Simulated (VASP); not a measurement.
All values below come from r2SCAN meta-GGA, VASP's PBE PAW potentials (set 64) (plane waves; VASP).

Gaps are without spin-orbit coupling.

Order these relaxed crystals by band gap, smallest first: CaSe, Fm-3m (225); CuI, F-43m (216); ZnF2, P4_2/mnm (136); AlN, P6_3mc (186).

CuI, F-43m (216) (1.69 eV), CaSe, Fm-3m (225) (2.53 eV), ZnF2, P4_2/mnm (136) (4.21 eV), AlN, P6_3mc (186) (4.93 eV)
